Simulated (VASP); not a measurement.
# AlB3P4 (P4/mmm) in VASP: a series of runs

One crystal, AlB3P4, is run at these levels: PBE; tasks: relaxation of cell and atoms.

Program: VASP 6.6.1. These are calculated values, not measurements. Logs are shortened: lines on timing, memory, paths and dates and some standing lists are left out, and cuts for length are marked.

## Step 1: The structure

It takes space group P4/mmm (No. 123, tetragonal). Conventional cell: a = 5.428 Å, b = 5.428 Å, c = 4.283 Å, α = 90.00°, β = 90.00°, γ = 90.00°. Al (site symmetry 4/mmm) is surrounded by 2 B at 2.14 Å. B (site symmetry mmm) is surrounded by 4 P at 2.50 Å and 2 Al at 2.71 Å. B (site symmetry 4/mmm) has 4 P at 1.43 Å as nearest neighbours. P (site symmetry m2m) has 1 B at 1.43 Å as nearest neighbours.

The cell was built by a generator and needn't be a form met in nature.

## Step 2: Relaxation of cell and atoms, PBE

File INCAR:

```
PREC = Normal
ENCUT = 520
EDIFF = 1E-4
ISMEAR = 0
SIGMA = 0.15
LREAL = False
LASPH = True
NELM = 60
ALGO = Fast
ISIF = 3
LWAVE = False
LCHARG = False
GGA = PE
IBRION = 2
NSW = 24
EDIFFG = -0.08
```

File KPOINTS:

```
regular mesh
0
Gamma
  3 3 3
```

File POSCAR:

```
AlB3P4
1.0
    5.4281353000      0.0000000000      0.0000000000
    0.0000000000      5.4281353000      0.0000000000
    0.0000000000      0.0000000000      4.2830927100
Al B P
1 3 4
Direct
    0.0000000000      0.0000000000      0.5000000000
    0.0000000000      0.5000000000      0.5000000000
    0.5000000000      0.0000000000      0.5000000000
    0.0000000000      0.0000000000      0.0000000000
    0.7363550700      0.0000000000      0.0000000000
    0.2636449300      0.0000000000      0.0000000000
    0.0000000000      0.7363550700      0.0000000000
    0.0000000000      0.2636449300      0.0000000000
```

Potentials or basis: VASP PAW PBE potentials, release 64 (Al, B, P).

Command:

```console
cat potpaw_PBE.64/Al/POTCAR potpaw_PBE.64/B/POTCAR potpaw_PBE.64/P/POTCAR > POTCAR
mpirun -np 4 vasp_std > vasp.out
```

OUTCAR:

```text
PREC = Normal
   ENCUT = 520
   EDIFF = 1E-4
   ISMEAR = 0
   LREAL = False
   LASPH = True
   NELM = 60
   ISIF = 3
   GGA = PE
   IBRION = 2
   NSW = 24
   EDIFFG = -0.08

 ion  position               nearest neighbor table
   1  0.000  0.000  0.500-   4 2.14   4 2.14   6 2.58   7 2.58   8 2.58   5 2.58   5 2.58   6 2.58
                             7 2.58   8 2.58   2 2.71   3 2.71   2 2.71   3 2.71
   2  0.000  0.500  0.500-   7 2.50   8 2.50   7 2.50   8 2.50   1 2.71   1 2.71
   3  0.500  0.000  0.500-   5 2.50   6 2.50   5 2.50   6 2.50   1 2.71   1 2.71
   4  0.000  0.000  0.000-   5 1.43   6 1.43   7 1.43   8 1.43   1 2.14   1 2.14
   5  0.736  0.000  0.000-   4 1.43   7 2.02   8 2.02   3 2.50   3 2.50   6 2.57   1 2.58   1 2.58
                             6 2.86
   6  0.264  0.000  0.000-   4 1.43   7 2.02   8 2.02   3 2.50   3 2.50   5 2.57   1 2.58   1 2.58
                             5 2.86
   7  0.000  0.736  0.000-   4 1.43   5 2.02   6 2.02   2 2.50   2 2.50   8 2.57   1 2.58   1 2.58
                             8 2.86
   8  0.000  0.264  0.000-   4 1.43   5 2.02   6 2.02   2 2.50   2 2.50   7 2.57   1 2.58   1 2.58
                             7 2.86

  LATTYP: Found a simple tetragonal cell.
 ALAT       =     5.4281353000
 C/A-ratio  =     0.7890541546

  Lattice vectors:

 A1 = (   5.4281353000,   0.0000000000,   0.0000000000)
 A2 = (   0.0000000000,   5.4281353000,   0.0000000000)
 A3 = (   0.0000000000,   0.0000000000,   4.2830927100)

Analysis of symmetry for initial positions (statically):
=====================================================================
 Subroutine PRICEL returns:
 Original cell was already a primitive cell.

 Routine SETGRP: Setting up the symmetry group for a
 simple tetragonal supercell.

 Subroutine GETGRP returns: Found 16 space group operations
 (whereof 16 operations were pure point group operations)
 out of a pool of 16 trial point group operations.

The static configuration has the point symmetry D_4h.

Analysis of symmetry for dynamics (positions and initial velocities):
=====================================================================
 Subroutine PRICEL returns:
 Original cell was already a primitive cell.

 Routine SETGRP: Setting up the symmetry group for a
 simple tetragonal supercell.

 Subroutine GETGRP returns: Found 16 space group operations
 (whereof 16 operations were pure point group operations)
 out of a pool of 16 trial point group operations.

The dynamic configuration has the point symmetry D_4h.

 Subroutine INISYM returns: Found 16 space group operations
 (whereof 16 operations are pure point group operations),
 and found     1 'primitive' translations

----------------------------------------------------------------------------------------

                                     Primitive cell

  volume of cell :     126.1998

  direct lattice vectors                    reciprocal lattice vectors
     5.428135300  0.000000000  0.000000000     0.184225327  0.000000000  0.000000000
     0.000000000  5.428135300  0.000000000     0.000000000  0.184225327  0.000000000
     0.000000000  0.000000000  4.283092710     0.000000000  0.000000000  0.233476151

  length of vectors
     5.428135300  5.428135300  4.283092710     0.184225327  0.184225327  0.233476151

  position of ions in fractional coordinates (direct lattice)
     0.000000000  0.000000000  0.500000000
     0.000000000  0.500000000  0.500000000
     0.500000000  0.000000000  0.500000000
     0.000000000  0.000000000  0.000000000
     0.736355070  0.000000000  0.000000000
     0.263644930  0.000000000  0.000000000
     0.000000000  0.736355070  0.000000000
     0.000000000  0.263644930  0.000000000

  ion indices of the primitive-cell ions
   primitive index   ion index
                 1           1
                 2           2
                 3           3
                 4           4
                 5           5
                 6           6
                 7           7
                 8           8

----------------------------------------------------------------------------------------

 KPOINTS: regular mesh

Automatic generation of k-mesh.
 Grid dimensions read from file:
 generate k-points for:    3    3    3

 Generating k-lattice:

  Cartesian coordinates                     Fractional coordinates (reciprocal lattice)
     0.061408442  0.000000000  0.000000000     0.333333333  0.000000000  0.000000000
     0.000000000  0.061408442  0.000000000     0.000000000  0.333333333  0.000000000
     0.000000000  0.000000000  0.077825384     0.000000000  0.000000000  0.333333333

  Length of vectors
     0.061408442  0.061408442  0.077825384

  Shift w.r.t. Gamma in fractional coordinates (k-lattice)
     0.000000000  0.000000000  0.000000000

 Subroutine IBZKPT returns following result:
 ===========================================

 Found      6 irreducible k-points:

 Following reciprocal coordinates:
            Coordinates               Weight
  0.000000  0.000000  0.000000      1.000000
  0.333333  0.000000  0.000000      4.000000
  0.333333  0.333333  0.000000      4.000000
  0.000000  0.000000  0.333333      2.000000
  0.333333  0.000000  0.333333      8.000000
  0.333333  0.333333  0.333333      8.000000
   k-points           NKPTS =      6   k-points in BZ     NKDIM =      6   number of bands    NBANDS=     24
   number of dos      NEDOS =    301   number of ions     NIONS =      8
   total plane-waves  NPLWV =  21600
   dimension x,y,z NGX =    30 NGY =   30 NGZ =   24
   dimension x,y,z NGXF=    60 NGYF=   60 NGZF=   48
   ions per type =               1   3   4
   NGX,Y,Z   is equivalent  to a cutoff of   9.19,  9.19,  9.32 a.u.
   NGXF,Y,Z  is equivalent  to a cutoff of  18.38, 18.38, 18.63 a.u.
 SYSTEM =  unknown system
   PREC   = normal    normal or accurate (medium, high low for compatibility)
   ISTART =      0    job   : 0-new  1-cont  2-samecut
   ICHARG =      2    charge: 1-file 2-atom 10-const
   ISPIN  =      1    spin polarized calculation?
   LNONCOLLINEAR =      F non collinear calculations
   LSORBIT =      F    spin-orbit coupling
   LASPH  =      T    aspherical Exc in radial PAW
   ENCUT  =  520.0 eV  38.22 Ry    6.18 a.u.  10.09 10.09  7.96*2*pi/ulx,y,z
   NELM   =     60;   NELMIN=  2; NELMDL= -5     # of ELM steps
   EDIFF  = 0.1E-03   stopping-criterion for ELM
   LREAL  =      F    real-space projection
   EDIFFG = -.8E-01   stopping-criterion for IOM
   NSW    =     24    number of steps for IOM
   IBRION =      2    ionic relax: 0-MD 1-quasi-New 2-CG
   NFREE  =      1    steps in history (QN), initial steepest desc. (CG)
   ISIF   =      3    stress and relaxation
   ISYM   =      2    0-nonsym 1-usesym 2-fastsym
   POTIM  = 0.5000    time-step for ionic-motion
   TEBEG  =    0.0;   TEEND  =   0.0 temperature during run
   PSTRESS=    0.0 pullay stress
   NELECT =      32.0000    total number of electrons
   NUPDOWN=      -1.0000    fix difference up-down
   EMIN   =  10.00;   EMAX   =-10.00  energy-range for DOS
   EFERMI =   0.00;   METHOD = LEGACY
   ISMEAR =     0;   SIGMA  =   0.15  broadening in eV -4-tet -1-fermi 0-gaus
   EFERMI_NEDOS =   21; number of points for ismear=-14 and -15
   IALGO  =     68    algorithm
   IMIX   =      4    mixing-type and parameters
     AMIX     =   0.40;   BMIX     =  1.00
     AMIX_MAG =   1.60;   BMIX_MAG =  1.00
  volume/ion in A,a.u.               =      15.77       106.45
  Fermi-wavevector in a.u.,A,eV,Ry     =   1.036188  1.958111 14.608379  1.073686
  Thomas-Fermi vector in A             =   2.170567
   LORBIT       =      0    0 simple, 1 ext, 2 COOP (PROOUT), +10 PAW based schemes
   GGA     = PE    functional components
   LHFCALC =     F    Hartree Fock is set to
   AEXX    =    0.0000 exact exchange contribution
   IVDW    =     0    specifies the selected vdW correction
   LEPSILON=     F    determine dielectric tensor
   LRPA    =     F    only Hartree local field effects (RPA)
 conjugate gradient relaxation of ions
 non-spin polarized calculation
 RMM-DIIS sequential band-by-band and
 Gauss-broadening in eV      SIGMA  =   0.15
  energy-cutoff  :      520.00
  volume of cell :      126.20
 maximum number of plane-waves:      3408
   NGX = 21   NGY = 21   NGZ = 15

--------------------------------------- Ionic step        1  -------------------------------------------

 number of electron      32.0000018 magnetization

 Free energy of the ion-electron system (eV)
  ---------------------------------------------------
  ext. energy  EPLUGINS =         0.00000000
  ---------------------------------------------------
  free energy    TOTEN  =       -17.32984809 eV

  energy without entropy =      -17.26661604  energy(sigma->0) =      -17.29823206

------------------------ aborting loop because EDIFF is reached ----------------------------------------

  FORCE on cell =-STRESS in cart. coord.  units (eV):
  Direction    XX          YY          ZZ          XY          YZ          ZX
  --------------------------------------------------------------------------------------
  -------------------------------------------------------------------------------------
  Total       67.0975399     67.0975399      1.2455553      0.0000000      0.0000000      0.0000000
  in kB      851.8406805    851.8406805     15.8130193      0.0000000      0.0000000      0.0000000
  external PRESSURE =     573.1647934 kB  Pullay stress =       0.0000000 kB
[... 107 lines left out ...]
  FREE ENERGIE OF THE ION-ELECTRON SYSTEM (eV)
  ---------------------------------------------------
  free  energy   TOTEN  =       -28.9514565883 eV

  energy  without entropy=      -28.8742916510  energy(sigma->0) =      -28.91287412

 E-fermi :   4.5125     XC(G=0):  -8.9776

 val. band max:        4.4954728735   @ k =   0.0000   0.0000   0.3333
 cond. band min:       4.6637133725   @ k =   0.3333   0.3333   0.0000
 fundamental gap:      0.1682404990
 Fermi energy:         4.5125139102

 k-point     1 :       0.0000    0.0000    0.0000
  band No.  band energies     occupation
      1     -11.7609      2.00000
      2      -7.8613      2.00000
      3      -7.3866      2.00000
      4      -7.3866      2.00000
      5      -5.9148      2.00000
      6      -2.9333      2.00000
[... 151 lines left out ...]
     23       7.6286      0.00000
     24       9.7788      0.00000

[... ionic steps 4 to 18 ...]

--------------------------------------- Ionic step       19  -------------------------------------------

 number of electron      32.0000010 magnetization

------------------------ aborting loop because EDIFF is reached ----------------------------------------

  FORCE on cell =-STRESS in cart. coord.  units (eV):
  Direction    XX          YY          ZZ          XY          YZ          ZX
  --------------------------------------------------------------------------------------
  -------------------------------------------------------------------------------------
  Total       -0.4444022     -0.4444022      1.8443607      0.0000000     -0.0000000      0.0000000
  in kB       -4.4375351     -4.4375351     18.4166854      0.0000000     -0.0000000      0.0000000
  external PRESSURE =       3.1805384 kB  Pullay stress =       0.0000000 kB
[... 69 lines left out ...]
  energy  without entropy=      -36.3657734619  energy(sigma->0) =      -36.37353338

--------------------------------------- Ionic step       21  -------------------------------------------

 number of electron      31.9999997 magnetization

 Free energy of the ion-electron system (eV)
  ---------------------------------------------------
  ext. energy  EPLUGINS =         0.00000000
  ---------------------------------------------------
  free energy    TOTEN  =       -36.38248526 eV

  energy without entropy =      -36.36688495  energy(sigma->0) =      -36.37468511

 E-fermi :   3.7371     XC(G=0):  -8.3098

 val. band max:        3.5852287315   @ k =   0.0000   0.0000   0.0000
 cond. band min:       3.8310139725   @ k =   0.0000   0.0000   0.3333
 fundamental gap:      0.2457852410
 Fermi energy:         3.7370911346

 k-point     1 :       0.0000    0.0000    0.0000
  band No.  band energies     occupation
      1     -11.0554      2.00000
      2      -9.5512      2.00000
      3      -7.1703      2.00000
      4      -7.1703      2.00000
      5      -6.9849      2.00000
      6      -2.1018      2.00000
[... 186 lines left out ...]
  FREE ENERGIE OF THE ION-ELECTRON SYSTEM (eV)
  ---------------------------------------------------
  free  energy   TOTEN  =       -36.3824852619 eV

  energy  without entropy=      -36.3668849516  energy(sigma->0) =      -36.37468511

 reached required accuracy - stopping structural energy minimisation
```

It took 60 s on 4 MPI ranks of Intel Xeon Platinum 8488C (Sapphire Rapids), shared host; peak memory 0.11 GiB.

What came out:

```
Free energy                            : -36.3825 eV
Relaxed volume                         : 20.04 Å³/atom
Relaxed cell                           : a = 6.535 Å, b = 6.535 Å, c = 3.753 Å, α = 90.00°, β = 90.00°, γ = 90.00°
Space group after relaxing (to 0.05 Å) : P4/mmm (No. 123)
Energy gained by relaxing              : 2381.6 meV/atom
Ionic steps                            : 21
Pressure after relaxing                : 0.3 GPa
Largest force after relaxing           : 0.041 eV/Å
Band gap on the k mesh                 : none (metal or under the smearing width)
```

Forces on the atoms (eV/Å):
```
Al   0.000  0.000  0.000
B    0.000  0.000  0.000
B    0.000  0.000  0.000
B    0.000  0.000  0.000
P   -0.041  0.000  0.000
P    0.041  0.000  0.000
P    0.000 -0.041  0.000
P    0.000  0.041  0.000
```

Stress tensor (GPa, compression positive):
```
0.38 0.00 0.00
0.00 0.38 0.00
0.00 0.00 0.09
```

Step by step:
| step | energy change (eV) | largest force (eV/Å) | pressure (GPa) | volume (Å³) |
| --- | --- | --- | --- | --- |
| 1 | 0.0000 | 23.7924 | 57.32 | 126.20 |
| 2 | 1219.6395 | 2426.9740 | 365.99 | 250.86 |
| 3 | -11.6216 | 0.0286 | 18.80 | 127.80 |
| 4 | -14.1142 | 0.3694 | 17.17 | 127.97 |
| 5 | -14.2237 | 1.1572 | 16.79 | 128.87 |
| 6 | 188.4243 | 340.2665 | 171.89 | 184.72 |
| 7 | -11.7938 | 13.4429 | 26.78 | 129.29 |
| 8 | -11.9069 | 12.9359 | 26.63 | 128.96 |
| 9 | -9.4949 | 10.5907 | 16.74 | 172.84 |
| 10 | -12.8199 | 7.4536 | 9.48 | 159.89 |
| 11 | -14.2470 | 5.6192 | 6.82 | 152.69 |
| 12 | -15.1180 | 1.1772 | 8.65 | 138.57 |
| 13 | -15.2180 | 2.2066 | 7.21 | 141.92 |
| 14 | -17.8781 | 0.8866 | -1.60 | 157.58 |
| 15 | -18.7432 | 1.0596 | -3.90 | 175.21 |
| 16 | -18.7984 | 0.8674 | -4.10 | 171.45 |
| 17 | -18.7939 | 0.8553 | -4.05 | 170.39 |
| 18 | -19.0332 | 0.4226 | 0.36 | 160.31 |
| 19 | -19.0333 | 0.4338 | 0.32 | 160.45 |
| 20 | -19.0514 | 0.0921 | 0.25 | 160.24 |
| 21 | -19.0526 | 0.0413 | 0.28 | 160.29 |

Final structure:
```
CELL_PARAMETERS angstrom
6.53492 0.00000 0.00000
0.00000 6.53492 0.00000
0.00000 0.00000 3.75333
ATOMIC_POSITIONS crystal
Al 0.00000 0.00000 0.50000
B 0.00000 0.50000 0.50000
B 0.50000 0.00000 0.50000
B 0.00000 0.00000 0.00000
P 0.67512 0.00000 0.00000
P 0.32488 0.00000 0.00000
P 0.00000 0.67512 0.00000
P 0.00000 0.32488 0.00000
```

Levels at points of the mesh, in eV from the Fermi level:
| k point | band 12 | band 13 | band 14 | band 15 | band 16 | band 17 | band 18 | band 19 | band 20 | band 21 |
| --- | --- | --- | --- | --- | --- | --- | --- | --- | --- | --- |
| (0.00, 0.00, 0.00) | -2.93 | -2.53 | -2.51 | -2.51 | -1.45 | -0.68 | -0.68 | -0.15 | 1.71 | 1.85 |

Caveat: the k mesh is coarse (spacing up to 0.49 Å⁻¹), so the values aren't converged; the volume moved by over 15 % at a fixed basis, so the end points are rough; the relaxation stopped at a loose force limit of 0.08 eV/Å, so its end isn't a converged minimum.

## Step 3: Relaxation of cell and atoms, PBE

This run uses another cell than the first one, of 14.19 Å³/atom, 0.899 times its volume.

INCAR: that of step 2 with these lines changed.

```diff
@@ -16 +16,2 @@
 EDIFFG = -0.08
+KPAR = 4
```

File KPOINTS:

```
regular mesh
0
Gamma
  4 4 4
```

File POSCAR:

```
AlB3P4
1.0
   -2.4200000000      2.4200000000      4.8450000000
    2.4200000000     -2.4200000000      4.8450000000
    2.4200000000      2.4200000000     -4.8450000000
Al B P
1 3 4
Direct
    0.5000000000      0.5000000000      0.0000000000
    0.2500000000      0.7500000000      0.5000000000
    0.7500000000      0.2500000000      0.5000000000
    0.0000000000      0.0000000000      0.0000000000
    0.3690000000      0.8990000000      0.0000000000
    0.8990000000      0.3690000000      0.0000000000
    0.1010000000      0.1010000000      0.4700000000
    0.6310000000      0.6310000000      0.5300000000
```

Potentials or basis: VASP PAW PBE potentials, release 64 (Al, B, P).

Command:

```console
cat potpaw_PBE.64/Al/POTCAR potpaw_PBE.64/B/POTCAR potpaw_PBE.64/P/POTCAR > POTCAR
mpirun -np 4 vasp_std > vasp.out
```

It took 31 s on 4 MPI ranks of Intel Xeon Platinum 8488C (Sapphire Rapids), shared host; peak memory 0.22 GiB.

The run converged. Its results:

```
Free energy                            : -47.5994 eV
Relaxed volume                         : 13.81 Å³/atom
Relaxed cell                           : a = 5.870 Å, b = 5.870 Å, c = 5.870 Å, α = 131.70°, β = 131.70°, γ = 70.71°
Space group after relaxing (to 0.05 Å) : I-42m (No. 121)
Energy gained by relaxing              : 35.4 meV/atom
Ionic steps                            : 4
Pressure after relaxing                : 0.0 GPa
Largest force after relaxing           : 0.021 eV/Å
Band gap on the k mesh                 : 0.95 eV, direct
```

Forces on the atoms (eV/Å):
```
Al   0.000  0.000  0.000
B    0.000  0.000  0.000
B    0.000  0.000  0.000
B    0.000  0.000  0.000
P   -0.014  0.014  0.006
P    0.014 -0.014  0.006
P    0.014  0.014 -0.006
P   -0.014 -0.014 -0.006
```

Stress tensor (GPa, compression positive):
```
 0.16  0.00  0.00
 0.00  0.16  0.00
 0.00  0.00 -0.39
```

The path:
| step | energy change (eV) | largest force (eV/Å) | pressure (GPa) | volume (Å³) |
| --- | --- | --- | --- | --- |
| 1 | 0.0000 | 1.5512 | -2.14 | 113.50 |
| 2 | -0.2759 | 0.2251 | 0.06 | 110.42 |
| 3 | -0.2780 | 0.1687 | 0.29 | 110.13 |
| 4 | -0.2831 | 0.0212 | -0.02 | 110.48 |

Final structure:
```
Al B P
1.0
    -2.40183    2.40183    4.78772
     2.40183   -2.40183    4.78772
     2.40183    2.40183   -4.78772
Al B P
1 3 4
Direct
  0.50000 0.50000 0.00000
  0.25000 0.75000 0.50000
  0.75000 0.25000 0.50000
  0.00000 0.00000 0.00000
  0.35718 0.91191 0.00000
  0.91191 0.35718 0.00000
  0.08809 0.08809 0.44527
  0.64282 0.64282 0.55473
```

Levels at points of the mesh, in eV from the valence-band top:
| k point | band 12 | band 13 | band 14 | band 15 | band 16 | band 17 | band 18 | band 19 | band 20 | band 21 |
| --- | --- | --- | --- | --- | --- | --- | --- | --- | --- | --- |
| (0.00, 0.00, 0.00) | -3.63 | -3.63 | -0.32 | 0.00 | 0.00 | 0.95 | 1.14 | 3.14 | 3.14 | 3.25 |
| (0.50, 0.00, 0.00) | -3.77 | -3.41 | -2.40 | -1.88 | -1.57 | 2.97 | 3.13 | 3.64 | 3.85 | 4.49 |
| (0.50, 0.50, 0.00) | -2.32 | -1.93 | -1.78 | -0.91 | -0.90 | 2.32 | 3.00 | 3.15 | 3.80 | 4.13 |
| (0.50, 0.50, 0.50) | -3.23 | -3.23 | -2.87 | -1.67 | -1.67 | 1.33 | 1.43 | 1.43 | 1.44 | 1.62 |

Caveat: the k mesh is coarse (spacing up to 0.46 Å⁻¹), so the values aren't converged; the relaxation stopped at a loose force limit of 0.08 eV/Å, so its end isn't a converged minimum. A k mesh can miss the band edges.

[end of part 1 of 3]
